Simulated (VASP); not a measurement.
OSZICAR of a VASP run on CsCl (CsCl type):

File OSZICAR:
```
       N       E                     dE             d eps       ncg     rms          rms(c)
DAV:   1     0.912162373226E+02    0.91216E+02   -0.66662E+03   480   0.108E+03
DAV:   2    -0.672038130452E+00   -0.91888E+02   -0.86649E+02   716   0.182E+02
DAV:   3    -0.687285466468E+01   -0.62008E+01   -0.61798E+01   616   0.543E+01
DAV:   4    -0.693905054880E+01   -0.66196E-01   -0.66178E-01   548   0.683E+00
DAV:   5    -0.694003013335E+01   -0.97958E-03   -0.97953E-03   628   0.830E-01    0.233E+00
DAV:   6    -0.656903941497E+01    0.37099E+00   -0.63854E-01   540   0.461E+00    0.180E+00
DAV:   7    -0.652447809270E+01    0.44561E-01   -0.20448E-01   640   0.256E+00    0.106E+00
DAV:   8    -0.652529290362E+01   -0.81481E-03   -0.14696E-02   560   0.933E-01    0.136E-01
DAV:   9    -0.652565919945E+01   -0.36630E-03   -0.35157E-03   608   0.386E-01    0.117E-01
DAV:  10    -0.652579132957E+01   -0.13213E-03   -0.29505E-04   560   0.141E-01    0.199E-02
DAV:  11    -0.652580827712E+01   -0.16948E-04   -0.36768E-05   624   0.449E-02    0.599E-03
DAV:  12    -0.652580798232E+01    0.29480E-06   -0.94260E-06   560   0.196E-02
   1 F= -.65258080E+01 E0= -.65258080E+01  d E =-.652581E+01
       N       E                     dE             d eps       ncg     rms          rms(c)
DAV:   1    -0.664596185478E+01   -0.12015E+00   -0.20740E+00   480   0.971E+00    0.172E+00
DAV:   2    -0.655481833615E+01    0.91144E-01   -0.15944E-01   496   0.242E+00    0.588E-01
DAV:   3    -0.653788148902E+01    0.16937E-01   -0.45317E-02   480   0.131E+00    0.313E-01
DAV:   4    -0.653681550047E+01    0.10660E-02   -0.34804E-03   512   0.386E-01    0.765E-02
DAV:   5    -0.653680056608E+01    0.14934E-04   -0.22771E-04   528   0.102E-01    0.438E-02
DAV:   6    -0.653679613060E+01    0.44355E-05   -0.14675E-05   540   0.300E-02    0.138E-02
DAV:   7    -0.653679488271E+01    0.12479E-05   -0.34294E-06   568   0.113E-02    0.416E-03
DAV:   8    -0.653679596491E+01   -0.10822E-05   -0.20355E-07   288   0.444E-03    0.902E-04
DAV:   9    -0.653679582952E+01    0.13539E-06   -0.10247E-07   284   0.198E-03
   2 F= -.65367958E+01 E0= -.65367958E+01  d E =-.109878E-01
       N       E                     dE             d eps       ncg     rms          rms(c)
DAV:   1    -0.663683787468E+01   -0.10004E+00   -0.18375E+00   480   0.912E+00    0.162E+00
DAV:   2    -0.655553087278E+01    0.81307E-01   -0.14415E-01   496   0.229E+00    0.550E-01
DAV:   3    -0.654070618346E+01    0.14825E-01   -0.39486E-02   480   0.121E+00    0.293E-01
DAV:   4    -0.653972475290E+01    0.98143E-03   -0.31603E-03   520   0.364E-01    0.718E-02
DAV:   5    -0.653971129669E+01    0.13456E-04   -0.19883E-04   520   0.942E-02    0.407E-02
DAV:   6    -0.653970704692E+01    0.42498E-05   -0.13013E-05   540   0.284E-02    0.122E-02
DAV:   7    -0.653970599274E+01    0.10542E-05   -0.30554E-06   548   0.104E-02    0.376E-03
DAV:   8    -0.653970706575E+01   -0.10730E-05   -0.17406E-07   276   0.405E-03    0.843E-04
DAV:   9    -0.653970694508E+01    0.12067E-06   -0.84968E-08   264   0.182E-03
   3 F= -.65397069E+01 E0= -.65397069E+01  d E =-.138990E-01
```

### Question
Which electronic solver shows in the log?

### Answer
It is blocked Davidson (ALGO = Normal, or the opening steps of other solvers). The INCAR had ALGO = Normal.

### Question
Can the final energy be trusted as converged?

### Answer
Self-consistency was reached. It stopped with EDIFF = 1E-6, NELM = 100, NSW = 60 and EDIFFG = -0.01 after 3 ionic steps (PBE GGA, plane waves, VASP's PBE PAW potentials (set 64)). Energy and stress use the plane-wave basis of the starting cell.

The compound is CsCl in the CsCl type structure. This run relaxes it. Symmetry was kept, so distortions that lower it aren't found.
